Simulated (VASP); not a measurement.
These are PBE GGA with D3 dispersion (zero damping), VASP's PBE PAW potentials (set 64) (plane waves; VASP 6.6.1) values and carry that method's errors.

VASP input:

### KPOINTS
```
k-points along high-symmetry lines
15
Line-mode
Reciprocal
  0.000000   0.000000   0.000000 ! GAMMA
 -0.500000  -0.500000   0.000000 ! X

 -0.500000  -0.500000   0.000000 ! X
 -0.375000  -0.375000   0.250000 ! U

 -0.375000   0.000000   0.375000 ! K
  0.000000   0.000000   0.000000 ! GAMMA

  0.000000   0.000000   0.000000 ! GAMMA
 -0.000000  -0.000000   0.500000 ! L

 -0.000000  -0.000000   0.500000 ! L
 -0.500000  -0.250000   0.250000 ! W

 -0.500000  -0.250000   0.250000 ! W
 -0.500000  -0.500000   0.000000 ! X
```

INCAR:
```
NELM = 100   ! most electronic steps
LWAVE = .FALSE.
PREC = Accurate
GGA = PE
ICHARG = 11   ! fixed density
ISMEAR = 0
SYSTEM = HgTe
SIGMA = 0.05   ! width (eV)
LMAXMIX = 6   ! l cut-off of mixed one-centre charges
ALGO = Normal   ! blocked Davidson
LORBIT = 11   ! lm-projected
IVDW = 11   ! D3, zero damping
EDIFF = 1E-7
ENCUT = 520   ! plane-wave cut-off (eV)
LREAL = .FALSE.   ! projection in real space or not
LCHARG = .FALSE.
LASPH = .TRUE.   ! aspherical one-centre terms
```

**POSCAR**
```
HgTe
6.5507120
  0.0000000000   0.5000000372   0.5000000372
  0.5000000372   0.0000000000   0.5000000372
  0.5000000372   0.5000000372   0.0000000000
Hg Te
1 1
Cart
  0.0000000000   0.0000000000   0.0000000000
  0.2500000186   0.2500000186   0.2500000186
```

POTCAR, in this order: Hg Te (PBE.64 set). Program: vasp_std. Read from the step before: CHGCAR.

The resulting files:

**OUTCAR**
```
 ion  position               nearest neighbor table
   1  0.000  0.000  0.000-   2 2.84   2 2.84   2 2.84   2 2.84
   2  0.250  0.250  0.250-   1 2.84   1 2.84   1 2.84   1 2.84
  LATTYP: Found a face centered cubic cell.
 ALAT       =     6.5507124872
 Subroutine PRICEL returns:
 Original cell was already a primitive cell.
 Subroutine GETGRP returns: Found 24 space group operations
The static configuration has the point symmetry T_d .
The dynamic configuration has the point symmetry T_d .
 Subroutine INISYM returns: Found 24 space group operations
   k-points           NKPTS =     90   k-points in BZ     NKDIM =     90   number of bands    NBANDS=     13
   number of dos      NEDOS =    301   number of ions     NIONS =      2
   total plane-waves  NPLWV =  46656
   dimension x,y,z NGX =    36 NGY =   36 NGZ =   36
   dimension x,y,z NGXF=    72 NGYF=   72 NGZF=   72
   ions per type =               1   1
   PREC   = accura    normal or accurate (medium, high low for compatibility)
   ISTART =      0    job   : 0-new  1-cont  2-samecut
   ICHARG =     11    charge: 1-file 2-atom 10-const
   ISPIN  =      1    spin polarized calculation?
   LNONCOLLINEAR =      F non collinear calculations
   LSORBIT =      F    spin-orbit coupling
   INIWAV =      1    electr: 0-lowe 1-rand  2-diag
   ENCUT  =  520.0 eV  38.22 Ry    6.18 a.u.   8.61  8.61  8.61*2*pi/ulx,y,z
...
```

File OSZICAR:
```
       N       E                     dE             d eps       ncg     rms          rms(c)
DAV:   1     0.107308345126E+03    0.10731E+03   -0.81880E+03  2348   0.119E+03
DAV:   2     0.152515966159E+01   -0.10578E+03   -0.10079E+03  2615   0.267E+02
DAV:   3    -0.266154143426E+01   -0.41867E+01   -0.41537E+01  2820   0.543E+01
DAV:   4    -0.270373724070E+01   -0.42196E-01   -0.41989E-01  3362   0.503E+00
DAV:   5    -0.270388777811E+01   -0.15054E-03   -0.15052E-03  2765   0.266E-01
DAV:   6    -0.270389133938E+01   -0.35613E-05   -0.35610E-05  3406   0.291E-02
DAV:   7    -0.270389136953E+01   -0.30143E-07   -0.30527E-07  2508   0.205E-03
   1 F= -.32807382E+01 E0= -.32791424E+01  d E =-.319154E-02
```

**OUTCAR**
```
 val. band max:        2.6816575562   @ k =   0.0000   0.0000   0.0000

 cond. band min:       2.7940005548   @ k =   0.0000   0.0000   0.0357



 k-point     1 :       0.0000    0.0000    0.0000
  band No.  band energies     occupation
      1      -9.0258      2.00000
      2      -4.4460      2.00000
      3      -4.4460      2.00000
      4      -4.4460      2.00000
      5      -3.9634      2.00000
      6      -3.9634      2.00000
      7       1.8610      2.00000
      8       2.6817      1.47680
      9       2.6817      1.47680
     10       2.6817      1.47680
     11       6.9826      0.00000
     12       6.9826      0.00000
     13       6.9826      0.00000

 k-point     2 :      -0.0357   -0.0357    0.0000
  band No.  band energies     occupation
      1      -9.0179      2.00000
      2      -4.4451      2.00000
      3      -4.4428      2.00000
      4      -4.4428      2.00000
      5      -3.9646      2.00000
      6      -3.9627      2.00000
      7       1.6799      2.00000
      8       2.6423      1.91995
      9       2.6423      1.91995
     10       2.8611      0.00001
     11       6.8990      0.00000
     12       7.0342      0.00000
     13       7.0342      0.00000

 k-point     3 :      -0.0714   -0.0714    0.0000
  band No.  band energies     occupation
      1      -8.9942      2.00000
      2      -4.4419      2.00000
      3      -4.4332      2.00000
      4      -4.4332      2.00000
      5      -3.9681      2.00000
      6      -3.9606      2.00000
      7       1.3277      2.00000
      8       2.5306      2.00000
      9       2.5306      2.00000
     10       3.2060      0.00000
     11       6.6952      0.00000
     12       7.1830      0.00000
     13       7.1830      0.00000

 k-point     4 :      -0.1071   -0.1071    0.0000
  band No.  band energies     occupation
      1      -8.9556      2.00000
      2      -4.4360      2.00000
      3      -4.4175      2.00000
      4      -4.4175      2.00000
...
```

The density is held fixed in this step, so its total energy and stress have no physical meaning. Unless said otherwise, spin-orbit coupling is left out, though it shifts the bands of the heavy elements here.

The compound is HgTe in the zinc blende structure. It was relaxed first. It has no gap here: bands 8 to 10 meet at Γ and are partly filled there, so the band edges printed in the OUTCAR don't bound a real gap.
